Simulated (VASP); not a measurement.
Data:

```xyz
12
Lattice="5.6306 0.0000 0.0000 0.0000 5.6306 0.0000 0.0000 0.0000 5.6306" Properties=species:S:1:pos:R:3 pbc="T T T"
Ru     0.0035     2.7909     2.8745
Ru     2.7956     2.8131     0.0506
Ru     2.8873     0.0211     2.8469
Ru     0.0170     0.0174    -0.0400
S      2.1588     0.5942     4.9665
S      3.5206     4.9851     0.5979
S      0.5867     5.0228     2.1368
S      4.9286     0.6162     3.4403
S      4.9956     2.1951     0.6216
S      0.5694     3.4595     5.0270
S      3.4670     3.4517     3.4841
S      2.2230     2.1861     2.1468
```

Calculation: PBE GGA, VASP's PBE PAW potentials (set 64) (plane waves; VASP). Numerical set-up: 300 eV cut-off, 3×3×3 Γ-centred mesh, Gaussian smearing of 0.050 eV, potentials Ru_pv S.

At this cut-off the stress carries a Pulay error, which pulls relaxed volumes low.

Question: Give the force on each atom (eV/Å).

Answer: 
```json
[
 {"atom": "Ru1", "Fx": "-0.332", "Fy": "0.440", "Fz": "-1.145"},
 {"atom": "Ru2", "Fx": "0.409", "Fy": "-0.123", "Fz": "-1.039"},
 {"atom": "Ru3", "Fx": "-1.553", "Fy": "-0.478", "Fz": "-1.001"},
 {"atom": "Ru4", "Fx": "-0.585", "Fy": "-0.556", "Fz": "0.090"},
 {"atom": "S5", "Fx": "0.555", "Fy": "0.764", "Fz": "0.345"},
 {"atom": "S6", "Fx": "-1.015", "Fy": "0.156", "Fz": "0.693"},
 {"atom": "S7", "Fx": "0.881", "Fy": "-0.402", "Fz": "0.746"},
 {"atom": "S8", "Fx": "1.450", "Fy": "0.643", "Fz": "0.200"},
 {"atom": "S9", "Fx": "-0.212", "Fy": "-0.193", "Fz": "0.642"},
 {"atom": "S10", "Fx": "1.047", "Fy": "-0.138", "Fz": "-0.389"},
 {"atom": "S11", "Fx": "-0.103", "Fy": "-0.040", "Fz": "-0.166"},
 {"atom": "S12", "Fx": "-0.541", "Fy": "-0.072", "Fz": "1.023"}
]
```

Question: Give the stress tensor in GPa (positive for a compressed cell).

Answer: 
```
 2.55   0.71  -0.31
 0.71   0.90  -0.47
-0.31  -0.47   2.13
```
The pressure is its mean diagonal, 1.86 GPa.

The structure comes from a computed database's RuS2 entry; how it stands against other phases isn't given here. The cell was not relaxed at this level, atoms are displaced from their ideal sites.
